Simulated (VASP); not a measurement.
All values below come from exact exchange on PBE orbitals, VASP's PBE PAW potentials (set 64) (plane waves; VASP 6.6.1).

The input files of a VASP run:

**INCAR**
```
AEXX = 1.0
AGGAC = 0.0
ALDAC = 0.0
ALGO = Eigenval
EDIFF = 1E-8
ENCUT = 500
GGA = PE
ISMEAR = 0
ISYM = 3
LASPH = .TRUE.
LCHARG = .FALSE.
LHFCALC = .TRUE.
LREAL = .FALSE.
LWAVE = .FALSE.
NELM = 1
PREC = Normal
PRECFOCK = Normal
SIGMA = 0.01
SYSTEM = GaN
```

POSCAR:
```
GaN
1.0
  0.0000000000   2.1980510000   2.1980510000
  2.1980510000   0.0000000000   2.1980510000
  2.1980510000   2.1980510000   0.0000000000
Ga N
1 1
Cartesian
  0.0000000000   0.0000000000   0.0000000000
  1.0990255000   1.0990255000   1.0990255000
```

File KPOINTS:
```
Automatic
0
Gamma
4 4 4
0 0 0
```

POTCAR, in this order: Ga_d_GW N_GW_new (PBE.64 set). Program: vasp_std. Read from the step before: WAVECAR.

The resulting files:

### OSZICAR
```
       N       E                     dE             d eps       ncg     rms          rms(c)
EIG:   1    -0.228963540347E+02   -0.22896E+02    0.00000E+00     0   0.000E+00
   1 F= -.22896354E+02 E0= -.22896354E+02  d E =-.323389E-11
```

### OUTCAR
```
------------------------ aborting loop because EDIFF is reached ----------------------------------------
  volume of cell :       21.24
      direct lattice vectors                 reciprocal lattice vectors
     0.000000000  2.198051000  2.198051000    -0.227474249  0.227474249  0.227474249
     2.198051000  0.000000000  2.198051000     0.227474249 -0.227474249  0.227474249
     2.198051000  2.198051000  0.000000000     0.227474249  0.227474249 -0.227474249
  FREE ENERGIE OF THE ION-ELECTRON SYSTEM (eV)
  ---------------------------------------------------
  free  energy   TOTEN  =       -22.8963540347 eV

  energy  without entropy=      -22.8963540347  energy(sigma->0) =      -22.89635403

  exchange ACFDT corr.  =        -0.00000000  see jH, gK, PRB 81, 115126
```
(Selected blocks of OUTCAR.)

The energy is the exact-exchange energy of fixed PBE orbitals and holds no correlation energy.

The compound is GaN in the zinc blende structure, a metastable form; wurtzite is the usual one. This cell is one point of a volume scan, at 0.92 of the reference volume. The k-mesh is coarse (spacing up to 0.62 per Å, 2π included), so the numbers may not be converged in it.
